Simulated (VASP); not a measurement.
Level of theory: PBE GGA, VASP's PBE PAW potentials (set 64) (plane waves; VASP).

A VASP calculation is set up with these files.

**POSCAR**
```
ZnTe
4.2833810
  0.0000000000   0.7071067429   0.7071067429
  0.7071067429   0.0000000000   0.7071067429
  0.7071067429   0.7071067429   0.0000000000
Zn Te
1 1
Cartesian
  0.0000000000   0.0000000000   0.0000000000
  0.3535533714   0.3535533714   0.3535533714
```

### INCAR
```
SYSTEM=ZnTe
PREC=Accurate; ENCUT=520; LREAL=.FALSE.
LASPH=.TRUE.
EDIFF=1E-6; NELM=100; ALGO=Normal
LMAXMIX=4
ISMEAR=0; SIGMA=0.05
GGA=PE
LWAVE=.TRUE.; LCHARG=.FALSE.
```

KPOINTS:
```
Automatic mesh
0
gamma
6 6 6
0 0 0
```

POTCAR, in this order: Zn Te (PBE.64 set). Program: vasp_std.

Question: What will the output report for the number of irreducible k-points (NKPTS), largest plane-wave count, number of space-group operations, FFT grid (NGX, NGY, NGZ)?

Answer: 
number of irreducible k-points (NKPTS): 16
largest plane-wave count: 1524
number of space-group operations: 24
FFT grid (NGX, NGY, NGZ): 32 × 32 × 32

The compound is ZnTe in the zinc blende structure. The cell is not at its PBE equilibrium volume: this run gives a pressure of about 3.1 GPa, so PBE would expand it.
